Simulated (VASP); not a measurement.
Method: MS2 meta-GGA, VASP's PBE PAW potentials (set 64) (plane waves; VASP 6.6.1).

Input for VASP

INCAR:
```
PREC=Accurate
LASPH=.TRUE.   ! aspherical one-centre terms
LREAL=.FALSE.   ! projection in real space or not
EDIFFG=-0.02   ! ionic stop
ALGO=Normal
IBRION=2   ! conjugate gradients
SYSTEM=KMgF3
LCHARG=.FALSE.
METAGGA=MS2
LWAVE=.FALSE.
ENCUT=520
SIGMA=0.05   ! width (eV)
NSW=60   ! most ionic steps
ISMEAR=0   ! Gaussian
ISIF=3   ! ions, shape and volume
LMIXTAU=.TRUE.
NELM=100
EDIFF=1E-6
```

POSCAR:
```
KMgF3
1.0
  3.9900000000   0.0000000000   0.0000000000
  0.0000000000   3.9900000000   0.0000000000
  0.0000000000   0.0000000000   3.9900000000
K Mg F
1 1 3
Cartesian
  0.0000000000   0.0000000000   0.0000000000
  1.9950000000   1.9950000000   1.9950000000
  1.9950000000   0.0000000000   1.9950000000
  0.0000000000   1.9950000000   1.9950000000
  1.9950000000   1.9950000000   0.0000000000
```

KPOINTS:
```
Automatic mesh
0
Gamma
5 5 5
0 0 0
```

POTCAR, in this order: K_sv Mg F (PBE.64 set). Program: vasp_std.

Output of the run:

OSZICAR:
```
       N       E                     dE             d eps       ncg     rms          rms(c)
DAV:   1     0.205068668523E+03    0.20507E+03   -0.17303E+04   400   0.151E+03
DAV:   2    -0.434343828148E+02   -0.24850E+03   -0.24319E+03   524   0.392E+02
DAV:   3    -0.535700149577E+02   -0.10136E+02   -0.10081E+02   520   0.743E+01
DAV:   4    -0.539954530389E+02   -0.42544E+00   -0.41719E+00   612   0.110E+01
DAV:   5    -0.540006620540E+02   -0.52090E-02   -0.52070E-02   480   0.130E+00    0.908E+00
DAV:   6    -0.463887155534E+02    0.76119E+01   -0.18272E+01   496   0.331E+01    0.310E+00
DAV:   7    -0.449930986627E+02    0.13956E+01   -0.12715E+01   600   0.423E+01    0.454E+00
DAV:   8    -0.411474636891E+02    0.38456E+01   -0.30831E+00   580   0.167E+01    0.221E+00
DAV:   9    -0.451279642900E+02   -0.39805E+01   -0.31506E+00   564   0.196E+01    0.186E+00
DAV:  10    -0.416740805085E+02    0.34539E+01   -0.20907E+00   424   0.190E+01    0.182E+00
DAV:  11    -0.417405968721E+02   -0.66516E-01   -0.31294E-02   556   0.144E+00    0.195E+00
DAV:  12    -0.412075876567E+02    0.53301E+00   -0.66154E-01   496   0.110E+01    0.142E+00
DAV:  13    -0.411219767306E+02    0.85611E-01   -0.15033E-01   600   0.365E+00    0.748E-01
DAV:  14    -0.411146135824E+02    0.73631E-02   -0.19709E-02   552   0.127E+00    0.515E-01
DAV:  15    -0.411144028035E+02    0.21078E-03   -0.17948E-03   484   0.365E-01    0.582E-01
DAV:  16    -0.411150299720E+02   -0.62717E-03   -0.14615E-02   440   0.109E+00    0.344E-01
DAV:  17    -0.411165293094E+02   -0.14993E-02   -0.24399E-03   460   0.483E-01    0.348E-01
DAV:  18    -0.411155055218E+02    0.10238E-02   -0.21105E-03   420   0.582E-01    0.279E-01
DAV:  19    -0.411162954844E+02   -0.78996E-03   -0.46002E-03   460   0.711E-01    0.222E-01
DAV:  20    -0.411161355804E+02    0.15990E-03   -0.24325E-04   448   0.192E-01    0.167E-01
DAV:  21    -0.411157652761E+02    0.37030E-03   -0.13515E-03   440   0.368E-01    0.755E-02
DAV:  22    -0.411157629818E+02    0.22943E-05   -0.13560E-04   488   0.114E-01    0.487E-02
DAV:  23    -0.411157618610E+02    0.11208E-05   -0.54908E-05   452   0.720E-02    0.216E-02
DAV:  24    -0.411157581293E+02    0.37317E-05   -0.20609E-05   704   0.424E-02    0.838E-03
DAV:  25    -0.411157593517E+02   -0.12224E-05   -0.19347E-06   320   0.175E-02    0.857E-03
DAV:  26    -0.411157584942E+02    0.85751E-06   -0.75277E-07   272   0.953E-03
   1 F= -.41115758E+02 E0= -.41115758E+02  d E =-.411158E+02
       N       E                     dE             d eps       ncg     rms          rms(c)
DAV:   1    -0.411219897604E+02   -0.62304E-02   -0.12179E-01   440   0.362E+00    0.571E-01
DAV:   2    -0.411165755348E+02    0.54142E-02   -0.23693E-02   404   0.132E+00    0.109E-01
DAV:   3    -0.411159660887E+02    0.60945E-03   -0.13350E-03   404   0.416E-01    0.505E-02
DAV:   4    -0.411150716756E+02    0.89441E-03   -0.17347E-03   400   0.498E-01    0.601E-02
DAV:   5    -0.411147990611E+02    0.27261E-03   -0.44463E-05   560   0.559E-02    0.652E-02
DAV:   6    -0.411150665048E+02   -0.26744E-03   -0.83037E-06   436   0.340E-02    0.619E-02
DAV:   7    -0.411161723237E+02   -0.11058E-02   -0.53144E-04   400   0.283E-01    0.322E-02
DAV:   8    -0.411161786698E+02   -0.63461E-05   -0.10513E-05   528   0.303E-02    0.267E-02
DAV:   9    -0.411161828025E+02   -0.41327E-05   -0.52154E-07   288   0.828E-03    0.258E-02
DAV:  10    -0.411161886136E+02   -0.58111E-05   -0.11469E-06   272   0.147E-02    0.171E-02
DAV:  11    -0.411161915977E+02   -0.29840E-05   -0.11568E-06   288   0.149E-02    0.134E-02
DAV:  12    -0.411161931000E+02   -0.15023E-05   -0.18878E-07   256   0.549E-03    0.107E-02
DAV:  13    -0.411161961484E+02   -0.30484E-05   -0.13411E-06   268   0.126E-02    0.455E-03
DAV:  14    -0.411161968827E+02   -0.73429E-06   -0.15519E-07   236   0.416E-03
   2 F= -.41116197E+02 E0= -.41116197E+02  d E =-.438389E-03
```

File OUTCAR:
```
------------------------ aborting loop because EDIFF is reached ----------------------------------------
  FORCE on cell =-STRESS in cart. coord.  units (eV):
  Direction    XX          YY          ZZ          XY          YZ          ZX
  --------------------------------------------------------------------------------------
  Total       -0.0520475     -0.0520475     -0.0520475      0.0000000      0.0000000     -0.0000000
  in kB       -1.3180941     -1.3180941     -1.3180941      0.0000000      0.0000000     -0.0000000
  external PRESSURE =      -1.3180941 kB  Pullay stress =       0.0000000 kB
  volume of cell :       63.27
      direct lattice vectors                 reciprocal lattice vectors
     3.984631049 -0.000000000 -0.000000000     0.250964264 -0.000000000 -0.000000000
     0.000000000  3.984631049  0.000000000     0.000000000  0.250964264  0.000000000
     0.000000000 -0.000000000  3.984631049     0.000000000 -0.000000000  0.250964264
 POSITION                                       TOTAL-FORCE (eV/Angst)
 -----------------------------------------------------------------------------------
      0.00000      0.00000      0.00000        -0.000000      0.000000      0.000000
      1.99232      1.99232      1.99232        -0.000000      0.000000      0.000000
      1.99232     -0.00000      1.99232        -0.000000     -0.000000      0.000000
      0.00000      1.99232      1.99232         0.000000     -0.000000      0.000000
      1.99232      1.99232      0.00000        -0.000000      0.000000      0.000000
 -----------------------------------------------------------------------------------
    total drift:                                0.000000      0.000000     -0.000000
  FREE ENERGIE OF THE ION-ELECTRON SYSTEM (eV)
  ---------------------------------------------------
  free  energy   TOTEN  =       -41.1161968827 eV

  energy  without entropy=      -41.1161968827  energy(sigma->0) =      -41.11619688

 reached required accuracy - stopping structural energy minimisation
```
(Selected blocks of OUTCAR.)

CONTCAR:
```
KMgF3
   1.00000000000000
     3.9846310489839634   -0.0000000000000000   -0.0000000000000000
     0.0000000000000000    3.9846310489839634    0.0000000000000000
     0.0000000000000000   -0.0000000000000000    3.9846310489839634
  K               Mg              F
     1     1     3
Direct
     0.0000000000000000    0.0000000000000000    0.0000000000000000
     0.5000000000000000    0.5000000000000000    0.5000000000000000
     0.5000000000000000    0.0000000000000000    0.5000000000000000
     0.0000000000000000    0.5000000000000000    0.5000000000000000
     0.5000000000000000    0.5000000000000000    0.0000000000000000
```

### OUTCAR
```
 val. band max:       -2.0070026353   @ k =   0.4000   0.4000   0.4000

 cond. band min:       5.8808178468   @ k =   0.0000   0.0000   0.0000


 Fermi energy:        -1.7744732445

 k-point     1 :       0.0000    0.0000    0.0000
  band No.  band energies     occupation
      1     -28.9258      2.00000
      2     -23.5802      2.00000
      3     -22.9865      2.00000
      4     -22.9865      2.00000
      5     -11.3209      2.00000
      6     -11.3209      2.00000
      7     -11.3209      2.00000
      8      -4.3680      2.00000
      9      -4.3680      2.00000
     10      -4.3680      2.00000
     11      -2.5704      2.00000
     12      -2.5704      2.00000
     13      -2.5704      2.00000
     14      -2.2694      2.00000
     15      -2.2694      2.00000
     16      -2.2694      2.00000
     17       5.8808      0.00000
     18       8.7510      0.00000
     19       8.7510      0.00000
     20      11.1281      0.00000

 k-point     2 :       0.2000    0.0000    0.0000
  band No.  band energies     occupation
      1     -28.9168      2.00000
      2     -23.5404      2.00000
      3     -23.0325      2.00000
      4     -22.9835      2.00000
      5     -11.3197      2.00000
      6     -11.3029      2.00000
      7     -11.3029      2.00000
      8      -4.3328      2.00000
      9      -4.3222      2.00000
     10      -4.3222      2.00000
     11      -2.6544      2.00000
     12      -2.6469      2.00000
     13      -2.6469      2.00000
     14      -2.6204      2.00000
     15      -2.3420      2.00000
     16      -2.3420      2.00000
     17       6.5697      0.00000
     18       9.1088      0.00000
     19       9.1622      0.00000
     20      11.3411      0.00000

 k-point     3 :       0.4000    0.0000    0.0000
  band No.  band energies     occupation
      1     -28.9020      2.00000
      2     -23.4553      2.00000
      3     -23.1274      2.00000
      4     -22.9797      2.00000
      5     -11.3178      2.00000
...
```

The compound is KMgF3 in the cubic perovskite structure. This run relaxes it. Symmetry was kept, so distortions that lower it aren't found. The start is an unrelaxed cubic cell with a = 3.99 Å.
